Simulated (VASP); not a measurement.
Na₂S (antifluorite), at 1.04 of the tabulated volume:

```yaml
crystal:
  lattice:
    - [0.00000, 3.31303, 3.31303]
    - [3.31303, 0.00000, 3.31303]
    - [3.31303, 3.31303, 0.00000]
  atoms:
    - { symbol: Na, position: [0.25000, 0.25000, 0.25000] }
    - { symbol: Na, position: [0.75000, 0.75000, 0.75000] }
    - { symbol: S, position: [0.00000, 0.00000, 0.00000] }
```

The lowest empty band near Γ, direction [100], from PBE with spin-orbit coupling in VASP (PAW); its two spin partners are averaged. The gap over the points computed is 2.33 eV, and the next band on that side lies 5.24 eV away at the edge.

Settings: 400 eV cut-off, 7×7×7 Γ-centred mesh, Gaussian smearing of 0.050 eV, potentials Na_pv S.

```json
[
 {"distance from the edge in k (1/Å)": "0.018", "distance in energy (meV)": "4.3"},
 {"distance from the edge in k (1/Å)": "0.025", "distance in energy (meV)": "8.3"},
 {"distance from the edge in k (1/Å)": "0.035", "distance in energy (meV)": "16.2"},
 {"distance from the edge in k (1/Å)": "0.050", "distance in energy (meV)": "32.9"},
 {"distance from the edge in k (1/Å)": "0.070", "distance in energy (meV)": "63.8"}
]
```

Fit E(1 + αE) = ħ²k²/2m* (ħ²/2m0 = 3.810 eV Å²) and predict the row at 0.095 1/Å.

Least squares on the energies gives the electron mass m* = 0.286 m0 and α = 0.34 per eV, and so 115.5 meV. The run gave 115.4 meV, -0.1 meV from the fit.

Left out are points under 3 meV from the edge, since the levels carry 0.1 meV, and points farther than half the way to the next band.

The compound is Na2S in the antifluorite structure. The cell was not relaxed at this level.
